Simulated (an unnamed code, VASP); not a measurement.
## WS2 (2H-WS2, 2 layers, AA): VASP beside the unnamed code

Wanted: the spread between two codes on one cell, functional and k mesh. Of the first pair: The structure shown is the start of the unnamed-code relaxation below; VASP solves that cell, so the two are compared at the walk's first step.

Method: plane waves, with VASP 6.6.1 beside it; PBE with D3(BJ), in the unnamed code.

### 1. The starting structure

The cell holds 6 atoms: 4 S and 2 W. Its edges and angles: a = 3.180 Å, b = 3.180 Å, c = 50.951 Å, α = 90.0°, β = 90.0°, γ = 120.0°. Vacuum lies along c.

### 2. The unnamed code: relaxation, PBE with D3(BJ)

The unnamed code runs on its default PAW (the set named soft_2) files.

The two programs are compared at the cell with which this relaxation starts, whose forces are those of its first step.

Input file input.yaml:

```yaml
crystal:
  lattice:
    - [3.18, 0.0, 0.0]
    - [-1.59, 2.753960784, 0.0]
    - [0.0, 0.0, 50.9512404664]
  atoms:
    - { symbol: S, position: [0.3333333333, 0.6666666667, 0.4023454544] }
    - { symbol: W, position: [0.0, 0.0, 0.4364527716] }
    - { symbol: S, position: [0.3333333333, 0.6666666667, 0.4705600887] }
    - { symbol: S, position: [0.3333333333, 0.6666666667, 0.5294399113] }
    - { symbol: W, position: [0.0, 0.0, 0.5635472284] }
    - { symbol: S, position: [0.3333333333, 0.6666666667, 0.5976545456] }
  periodic: [true, true, false]
kpoints:
  mp_grid: { grid: [10, 10, 1] }
hamiltonian:
  xc: pbe
  dispersion: d3bj
scf:
  occupations: { method: fermi_dirac, width: 0.05 }
  convergence: { dr2_threshold: 1.0e-09 }
relax:
  f_tol: 0.015
  max_steps: 90
  cell: {}
output:
  write_potential: true
  write_density: true
  volumetric_format: npy
```

Command:

```sh
dft run input.yaml --threads 4 --pin off --max-ram 6144MiB --backend cpu --events-out ev --progress --plain --runs-dir out
```

Numbers of over 12 decimals in the logs are rounded to 6 here.

Log:

```text
Warning: relax.cell: scf.convergence.dr2_threshold = 1e-9 eV is looser than the 1.50734076334e-10 eV advised for a relaxation that steers and ends on the stress (1e-10 eV for each atom of the cell: 6, times the square of relax.cell.stress_2d_tol = 0.05 N/m over 20.0 Å (the atoms' height at the walk's start and 5 Å past either face), 2.506e-2 GPa, over a crystal's default 0.05). What an SCF threshold leaves in a stress goes as its square root, and in the free energy as the threshold itself, and one threshold admits the most on a small cell: [figures from the program's tests cut] Set scf.convergence.dr2_threshold to 1.50734076334e-10 eV or tighter. [rest of the remark cut]
Engine: dft, aarch64-unknown-linux-gnu
Pseudopotentials: kind: paw
Pseudopotential: S, paw, valence charge 6, recommended cutoff 420 eV (normal), S.paw
Pseudopotential: W, paw, valence charge 14, recommended cutoff 420 eV (normal), W.paw
Functional definition: PBE
  parameter kappa = 0.804
  parameter beta = 0.066725
  exchange = pbe_x(kappa = kappa, mu = beta*pi^2/3)
  correlation = pbe_c(beta = beta)
Crystal: 6 atoms, lattice volume = 446.210 Å³
Basis set: ecut = 420 eV, 8763 PW (Γ), exchange–correlation on 48×48×720 points (8 copies of the dense FFT grid, shifted against one another)
Bands: 32, of which v1, the nominal top of the filled ones, is band 26 counted from 1 (25 counted from 0)
Symmetry: 12 space group operations
Space group: P-6m2 (ITA 187), of the structure as read, at distance tolerance 7.6e-5 Å
k-points: 14 of 100 (time reversal used)
Non-local potential: S, projectors of the file, l = 0: 2, l = 1: 2, l = 2: 2
Non-local potential: W, projectors of the file, l = 0: 3, l = 1: 2, l = 2: 2, l = 3: 1
PAW form: soft (Blöchl's): semilocal exchange-correlation on the pseudo side does not see the compensation charge
PAW one-centre angular grid: S, 110 points (default); XC on 64 Gauss nodes
PAW one-centre angular grid: W, 590 points (default); XC on 64 Gauss nodes
Initial density: superposition of atomic densities (neutral atoms: chi_scale 0, normalization atom), corrected by the library's trained network
Initial wavefunctions: pseudopotential atomic-orbital guess
Functional: x = pbe(κ = 0.804, μ = 0.219515), c = pbe(β = 0.066725)
SCF iter   1: F=—  HF=-24383.814526 eV  |F-HF|=—  |Δ(HF+E_count)|=         —  Δρ=2.57e-3  dr2=3.85e-2  ethr=1.77e-3  ⟨swp⟩=12.6  Hψ=3233  notcnv=0
preconditioner: auto → Resta (q_TF=auto, 1.907 Å⁻¹)  ε∞=2.9  [insulator: Δε(μ)=1.342 eV  Ē_g=7.695 eV  σ=0.050 eV  W_gap=1.00  n_scr=30 (ndim 8)  ℏωp=10.5 eV  f_vac=0.730  D(μ)=0.00/eV (n_scr^D=0)  ε∞_Penn≈2.9  vacuum switching on, ρ_ref=4.3e-3 e/Å³]
SCF iter   2: F=—  HF=-24383.828791 eV  |F-HF|=—  |Δ(HF+E_count)|=   1.43e-2  Δρ=1.82e-3  dr2=6.83e-2  ethr=7.40e-5  ⟨swp⟩=3.6  Hψ=1186  notcnv=0  defer=11
SCF iter   3: F=—  HF=-24383.826200 eV  |F-HF|=—  |Δ(HF+E_count)|=   2.59e-3  Δρ=1.10e-3  dr2=8.71e-3  ethr=7.40e-5  ⟨swp⟩=2.6  Hψ=742  notcnv=0  defer=11
SCF iter   4: F=—  HF=-24383.828804 eV  |F-HF|=—  |Δ(HF+E_count)|=   2.60e-3  Δρ=4.14e-4  dr2=1.81e-3  ethr=1.67e-5  ⟨swp⟩=3.4  Hψ=869  notcnv=0  defer=11
SCF iter   5: F=—  HF=-24383.828790 eV  |F-HF|=—  |Δ(HF+E_count)|=   1.32e-5  Δρ=8.48e-5  dr2=4.36e-5  ethr=3.49e-6  ⟨swp⟩=2.9  Hψ=690  notcnv=0  defer=11
SCF iter   6: F=—  HF=-24383.828761 eV  |F-HF|=—  |Δ(HF+E_count)|=   2.94e-5  Δρ=3.40e-5  dr2=6.93e-6  ethr=8.38e-8  ⟨swp⟩=3.3  Hψ=1077  notcnv=0  defer=11
SCF iter   7: F=—  HF=-24383.828764 eV  |F-HF|=—  |Δ(HF+E_count)|=   3.06e-6  Δρ=9.72e-6  dr2=7.59e-7  ethr=1.33e-8  ⟨swp⟩=3.0  Hψ=841  notcnv=0  defer=11
SCF iter   8: F=—  HF=-24383.828635 eV  |F-HF|=—  |Δ(HF+E_count)|=   1.29e-4  Δρ=1.97e-6  dr2=3.18e-8  ethr=1.46e-9  ⟨swp⟩=3.4  Hψ=963  notcnv=0  defer=11
SCF iter   9: F=—  HF=-24383.828635 eV  |F-HF|=—  |Δ(HF+E_count)|=   1.40e-8  Δρ=3.86e-7  dr2=1.03e-9  ethr=6.11e-11  ⟨swp⟩=3.6  Hψ=1036  notcnv=0  defer=11
SCF iter  10: F=-24383.828635 eV  HF=-24383.828635 eV  |F-HF|=4.73e-10  |Δ(HF+E_count)|=   4.09e-9  Δρ=9.65e-8  dr2=5.83e-11  ethr=1.92e-12  ⟨swp⟩=12.7  Hψ=3920  notcnv=0
SCF 1 converged in 10 iterations: F = -24383.828635 eV  dr2 = 5.83e-11
  greatest PAW one-centre occupation: 1.000 electrons in one spin orbital (limit 2), on the W atom at site 4 (counted from 0), in its partial waves of l = 0
[...]
SCF iter   2: F=—  HF=-24384.911483 eV  |F-HF|=—  |Δ(HF+E_count)|=   8.33e-5  Δρ=4.12e-4  dr2=2.38e-3  ethr=5.25e-6  ⟨swp⟩=2.3  Hψ=604  notcnv=0
SCF iter   3: F=—  HF=-24384.911335 eV  |F-HF|=—  |Δ(HF+E_count)|=   1.48e-4  Δρ=3.49e-4  dr2=9.08e-4  ethr=4.58e-6  ⟨swp⟩=3.0  Hψ=643  notcnv=0
SCF iter   4: F=—  HF=-24384.911285 eV  |F-HF|=—  |Δ(HF+E_count)|=   4.98e-5  Δρ=1.31e-4  dr2=1.30e-4  ethr=1.75e-6  ⟨swp⟩=2.4  Hψ=636  notcnv=0
SCF iter   5: F=—  HF=-24384.911277 eV  |F-HF|=—  |Δ(HF+E_count)|=   8.04e-6  Δρ=3.83e-5  dr2=7.92e-6  ethr=2.49e-7  ⟨swp⟩=3.1  Hψ=894  notcnv=0
SCF iter   6: F=—  HF=-24384.911201 eV  |F-HF|=—  |Δ(HF+E_count)|=   7.60e-5  Δρ=1.75e-5  dr2=2.90e-6  ethr=1.52e-8  ⟨swp⟩=3.0  Hψ=970  notcnv=0
SCF iter   7: F=—  HF=-24384.911067 eV  |F-HF|=—  |Δ(HF+E_count)|=   1.34e-4  Δρ=5.55e-6  dr2=3.44e-7  ethr=5.57e-9  ⟨swp⟩=3.6  Hψ=950  notcnv=0
SCF iter   8: F=—  HF=-24384.911067 eV  |F-HF|=—  |Δ(HF+E_count)|=   5.75e-8  Δρ=7.43e-7  dr2=3.98e-9  ethr=6.62e-10  ⟨swp⟩=3.1  Hψ=905  notcnv=0
SCF iter   9: F=-24384.911067 eV  HF=-24384.911067 eV  |F-HF|=6.08e-10  |Δ(HF+E_count)|=   3.80e-9  Δρ=3.20e-7  dr2=9.39e-10  ethr=1.92e-12  ⟨swp⟩=14.9  Hψ=4677  notcnv=0
SCF 5 converged in 9 iterations: F = -24384.911067 eV  dr2 = 9.39e-10
relax step   5: F+E_penalty+E_count = -24384.91106684 eV  Δ(F+E_penalty+E_count) = -3.057e-4 eV  max|allowed force component| = 2.058e-2 eV/Å  Δτ_max = 0.0163 Å  P = +0.013 N/m  Ω = 439.797 Å³  energy of the carried Pulay correction = +2.340e-4 eV  fix = [c, alpha, beta]  reactions: c +0.000 N/m  (9 SCF iters, accepted)
[...]
relax step   6: F+E_penalty+E_count = -24384.91108431 eV  Δ(F+E_penalty+E_count) = -1.747e-5 eV  max|allowed force component| = 5.058e-3 eV/Å  Δτ_max = 0.0026 Å  P = +0.008 N/m  Ω = 439.792 Å³  energy of the carried Pulay correction = +2.342e-4 eV  fix = [c, alpha, beta]  reactions: c +0.000 N/m  (8 SCF iters, accepted)
[...]
relax step   7: F+E_penalty+E_count = -24384.91081384 eV  Δ(F+E_penalty+E_count) = +2.705e-4 eV  max|allowed force component| = 5.062e-3 eV/Å  Δτ_max = 0.0000 Å  P = +0.012 N/m  Ω = 439.792 Å³  fix = [c, alpha, beta]  reactions: c +0.000 N/m  stress off target by 1.16e-2 N/m on what of the cell is left free  SCF on the basis re-selected at this cell (its energy is not comparable with the rows above)  (4 SCF iters)
basis re-selected at this cell: Δ(F+E_penalty+E_count) = +2.705e-4 eV, ΔP = +0.004 N/m vs the last step (what re-selecting the basis moved, of the pressure what is left beyond the Pulay correction that the steps carried, after the strain that the cell walked since its last selection, with what the two solves' SCF thresholds leave and, on support functions, any second-order correction that the steps lacked; it is no m [...]
SCF converged after 4 iterations
Free energy (F): -24384.910814 eV
Harris-Foulkes:  -24384.910814 eV  (|F-HF|=2.55e-10)
Internal energy: -24384.910814 eV  (E = F + TS)
E sigma→0 (E₀):  -24384.910814 eV
Fermi energy:    -4.692713 eV
--- Per-component energies (eV) ---
  E_band       = -1244.485846
  E_kinetic    = 1333.266780
  E_local      = -249284.882038  (includes V_loc(G=0)·N_el)
  E_nonlocal   = 114.674817
  E_hartree    = 123846.498468
  E_xc         = -924.542378
  E_vxc        = -830.328470  (∫ρ·V_xc dr)
  E_paw        = -19526.283970  (= ΣΔE_a)
  E_vpaw       = -270.208642  (= ΣTr[D̂ρ^β])
  E_aug_tail   = -0.000126  (compensation charges beyond the density's cutoff)
  E_ewald      = 120058.457724
  E_disp       = -2.100091  (pairwise vdW)
  E_smearing   = -0.000000  (= −TS)
  E_closure    = 0.000000  (closes the sum)
  Σ components = -24384.910814   (vs F -24384.910814, Δ=0.00e0)
--- Forces (eV/Å), atoms counted from 1 ---
  atom   1  S      0.00000000    -0.00000000    -0.00235105
  atom   2  W      0.00000000     0.00000000     0.00506224
  atom   3  S      0.00000000     0.00000000    -0.00270296
  atom   4  S      0.00000000     0.00000000     0.00270296
  atom   5  W      0.00000000     0.00000000    -0.00506224
  atom   6  S      0.00000000    -0.00000000     0.00235105
  max |Σ_I F_I| component: 2.78e-17 eV/Å
--- 2D stress c σ (N/m, compression-positive) ---
        0.011610      -0.000000      -0.000000
        0.000000       0.011610      -0.000000
       -0.000000      -0.000000       0.000000
  P = ½ c Tr σ = 0.0116 N/m
--- Band table (eV; the first three rows and the last of 14) ---
  k-point 0: bands = [... 22 lower, -7.2488, -7.2488, -6.0095, -5.5010, -2.7653, -2.7653, -2.7303, -2.7303, ... 2 higher]
  k-point 1: bands = [... 22 lower, -7.2106, -6.9179, -6.0524, -5.6358, -3.0872, -2.9347, -2.8909, -2.7852, ... 2 higher]
  k-point 2: bands = [... 22 lower, -7.4189, -7.0084, -6.3705, -6.1572, -3.5848, -3.2304, -3.0482, -2.9997, ... 2 higher]
  k-point 13: bands = [... 22 lower, -8.2028, -7.8292, -5.8654, -5.8191, -3.5838, -3.5570, -2.5263, -2.2085, ... 2 higher]
  the weakly bound empty levels are not read free of the cell's end (no_gap_told)
--- Relaxed structure (6 steps of the walk, 6 accepted, 1 SCFs on fresh bases) ---
  F+E_penalty+E_count = -24384.91081384 eV   max|allowed force component| = 5.062e-3 eV/Å   (the final SCF, on the basis selected at the relaxed cell)
  cell:  # Å, volume = 439.7919 Å³
    - [3.157046, -1.2742074646125323e-18, 0]
    - [-1.578523, 2.734082, 0]
    - [0, 0, 50.9512404664]
  atoms:
    - { symbol: S, position: [0.333333, 0.666667, 0.403606] }
    - { symbol: W, position: [5.6404831978136705e-19, -2.8783559898885975e-17, 0.434550] }
    - { symbol: S, position: [0.333333, 0.666667, 0.465464] }
    - { symbol: S, position: [0.333333, 0.666667, 0.534536] }
    - { symbol: W, position: [-5.640483197813624e-19, -2.8783559898885975e-17, 0.565450] }
    - { symbol: S, position: [0.333333, 0.666667, 0.596394] }
```

The job ended after 34 s (4 threads of Arm Neoverse V2, shared host; peak memory 0.96 GiB).

The column dr2 measures how far the density is from self-consistency, as an energy; F and HF (Harris–Foulkes) agree once it is small.

[end of part 1 of 2]

[Lines on the potential files, build, host, timing and source positions are cut from VASP's logs without a mark.]

[Logs are printed without paths, hosts, clocks, repeated set-up lines and the standing remarks that a program may print on its own settings, such as how far it seeks lower states.]

[Hosts, paths, dates, database ids (printed as entryN), source tags and the programs' standing remarks are cut or masked in the printed files.]

[VASP runs that did not converge can be left out without a line of their own.]
